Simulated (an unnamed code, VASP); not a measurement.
# Cross-check of HfS2 between VASP and the unnamed code, part 2 of 2

One calculation is typed for both programs; each brings its own data sets. How far apart do they land? Of the first pair: The structure shown is the start of the unnamed-code relaxation below; VASP solves that cell, so the two are compared at the walk's first step.

VASP 6.6.1 and the unnamed code.

So far. Step 3 (VASP: single point, PBE with D3(BJ), start cell, pair 1): The run ends at a pressure of 0.07 GPa, with forces up to 0.082 eV/Å.

## Step 4: Comparison

Known differences besides the potentials themselves: fixed occupations in the unnamed code, narrow Gaussian smearing in VASP; the data sets hold 38 valence electrons in the unnamed code (on its default PAW (the set named soft_2) files) and 22 in VASP; the cutoff is 420 eV in the unnamed code and 400 eV in VASP. Total energies have different zeros and are not compared.

Forces (eV/Å; atoms numbered as in POSCAR):

| atom | unnamed code x, y, z | VASP x, y, z |
| --- | --- | --- |
| S1 | 0.000, 0.000, -0.146 | 0.000, 0.000, -0.082 |
| S2 | 0.000, 0.000, 0.146 | 0.000, 0.000, 0.082 |
| Hf3 | 0.000, 0.000, 0.000 | 0.000, 0.000, 0.000 |

The forces differ by 30 meV/Å r.m.s., which is 78.0 % of the r.m.s. force of 0.039 eV/Å (both taken over all components).

## Step 5: Further runs

Further runs change the set-up of one program: the unnamed code's method, potentials or start, or VASP's data sets, cutoff or form of LDA. The table gives that difference for each run.

| run | r.m.s. force difference (meV/Å) |
| --- | --- |
| as above | 30 |
| VASP with the data sets S and Hf_sv and a cutoff of 520 eV | 24 |

## Step 6: unnamed code: relaxation, PBE with D3(BJ)

This run makes the geometry at which the two programs are then compared. The cell compared in this pair holds 64.81 Å³, against 65.66 Å³ for the pair before.

The structure compared here is the end of the unnamed-code relaxation.

This is the run of step 2 again, met here at its other cell.

## Step 7: VASP: single point, PBE with D3(BJ), cell relaxed in part, pair 2

The same cell, functional and mesh now go to VASP, with its own data sets.

The input, INCAR:

```
SYSTEM = HfS2
PREC = Accurate
ENCUT = 500
EDIFF = 1E-06
NELM = 120
ISMEAR = 0
SIGMA = 0.01
LREAL = .FALSE.
ALGO = Normal
GGA = PE
IVDW = 12
NBANDS = 17
LASPH = .TRUE.
LORBIT = 11
LWAVE = .FALSE.
LCHARG = .FALSE.
ISIF = 2
GGA_COMPAT = .FALSE.
EFERMI = MIDGAP
```

The input, POSCAR:

```
HfS2
1.0
    3.6000000000      0.0000000000      0.0000000000
   -1.8000000000      3.1176914536      0.0000000000
    0.0000000000      0.0000000000      5.7740221282
S Hf
2 1
Direct
    0.3333333333      0.6666666667      0.9951788098
    0.6666666667      0.3333333333      0.5005476860
    0.0000000000      0.0000000000      0.2478632479
```

The input, KPOINTS:

```
Automatic mesh
0
Gamma
8 8 4
0 0 0
```

The projector-augmented-wave data sets are S and Hf_pv (PBE family, release 64).

The run is started by

```
mpirun -np 1 vasp_std
```

Numbers of over 12 decimals in the logs are rounded to 6 here.

What it wrote:

```text
[... set-up lines as in an earlier step ...]
 entering main loop
       N       E                     dE             d eps       ncg     rms          rms(c)
DAV:   1     0.885813799740E+02    0.88581E+02   -0.11000E+04  1190   0.113E+03
DAV:   2    -0.196869459514E+02   -0.10827E+03   -0.10583E+03  1545   0.241E+02
DAV:   3    -0.245610082400E+02   -0.48741E+01   -0.48582E+01  1585   0.453E+01
DAV:   4    -0.246198893036E+02   -0.58881E-01   -0.58851E-01  1654   0.567E+00
[...]
DAV:  12    -0.228604918907E+02    0.13852E-04   -0.50737E-05  1474   0.388E-02    0.333E-02
DAV:  13    -0.228604936455E+02   -0.17548E-05   -0.60886E-06  1516   0.146E-02    0.549E-03
DAV:  14    -0.228604938524E+02   -0.20684E-06   -0.45848E-07   976   0.403E-03
   1 F= -.23885239E+02 E0= -.23885239E+02  d E =0.000000E+00
```

Hardware: 1 MPI rank of AMD EPYC 9R14 (Zen 4), shared host.

Parts of OUTCAR (step 7):

```text
 Edisp (eV)   -1.02474

  Total      -0.12990    -0.12990    -0.22384    -0.00000     0.00000     0.00000
  in kB      -3.21153    -3.21153    -5.53384    -0.00000     0.00000     0.00000
  external pressure =       -3.99 kB  Pullay stress =        0.00 kB

 POSITION                                       TOTAL-FORCE (eV/Angst)
 -----------------------------------------------------------------------------------
     -0.00000      2.07846      5.74618         0.000000      0.000000      0.067738
      1.80000      1.03923      2.89017        -0.000000      0.000000     -0.067738
      0.00000      0.00000      1.43117         0.000000      0.000000     -0.000000
 -----------------------------------------------------------------------------------
    total drift:                                0.000000      0.000000     -0.000022

  FREE ENERGIE OF THE ION-ELECTRON SYSTEM (eV)
  ---------------------------------------------------
  free  energy   TOTEN  =       -23.8852385429 eV

  energy  without entropy=      -23.8852385429  energy(sigma->0) =      -23.88523854

[... 1 part as in an earlier step ...]

[... 2 further parts left out ...]
[key lines of the parts left out:]
E-fermi :   4.1584
```

The run ends at a pressure of -0.40 GPa, with forces up to 0.068 eV/Å.

## Step 8: Side by side

What differs besides the data sets and the points named for the pairs above, as far as they apply: the data sets hold 38 valence electrons in the unnamed code (on its default PAW (the set named soft_2) files) and 22 in VASP; the cutoff is 420 eV in the unnamed code and 500 eV in VASP; the unnamed code's pressure holds a Pulay correction, VASP's none. Total energies have different zeros and are not compared.

Compared:

| quantity | unnamed code | VASP | difference |
| --- | --- | --- | --- |
| pressure (GPa) | 0.19 | -0.40 | +0.59 |
| gap on the k mesh (eV) | 0.842 | 0.868 | -0.025 |

Forces (eV/Å; atoms numbered as in POSCAR):

| atom | unnamed code x, y, z | VASP x, y, z |
| --- | --- | --- |
| S1 | 0.000, 0.000, 0.001 | 0.000, 0.000, 0.068 |
| S2 | 0.000, 0.000, -0.001 | 0.000, 0.000, -0.068 |
| Hf3 | 0.000, 0.000, 0.000 | 0.000, 0.000, 0.000 |

The forces differ by 31 meV/Å r.m.s., where the r.m.s. force is 0.001 eV/Å in the unnamed code and 0.032 eV/Å in VASP: the atoms lie near their places of rest in the unnamed code, so a percentage would say little (all taken over all components). A gap on the mesh is an upper bound, since the band edges may lie between its points; neither run holds spin-orbit coupling, which can move the band edges of a compound of Hf.

## Step 9: What came out

```
r.m.s. force difference (single point, PBE with D3(BJ), start cell, pair 1)           : 30 meV/Å
r.m.s. force difference (single point, PBE with D3(BJ), cell relaxed in part, pair 2) : 31 meV/Å
difference in pressure (single point, PBE with D3(BJ), cell relaxed in part, pair 2)  : 0.59 GPa
```

In words: The r.m.s. force difference is 31 meV/Å (single point, PBE with D3(BJ), cell relaxed in part, pair 2), beyond the 12 meV/Å picked in this series as the mark of a large difference. The data sets hold unlike numbers of valence electrons (38 in the unnamed code and 22 in VASP), so part of the differences may come from the potentials. For single point, PBE with D3(BJ), start cell, pair 1, no further run moves any of the tabulated differences by more than a quarter of its size. What causes the difference of the single point, PBE with D3(BJ), cell relaxed in part, pair 2 pair stays open here. Such differences can come from data sets, numerical settings and the points named under the comparisons, not from the functional's error against experiment.

[Lines on the potential files, build, host, timing and source positions are cut from VASP's logs without a mark.]

[Logs are printed without paths, hosts, clocks, repeated set-up lines and the standing remarks that a program may print on its own settings, such as how far it seeks lower states.]

[Hosts, paths, dates, database ids (printed as entryN), source tags and the programs' standing remarks are cut or masked in the printed files.]

[VASP runs that did not converge can be left out without a line of their own.]
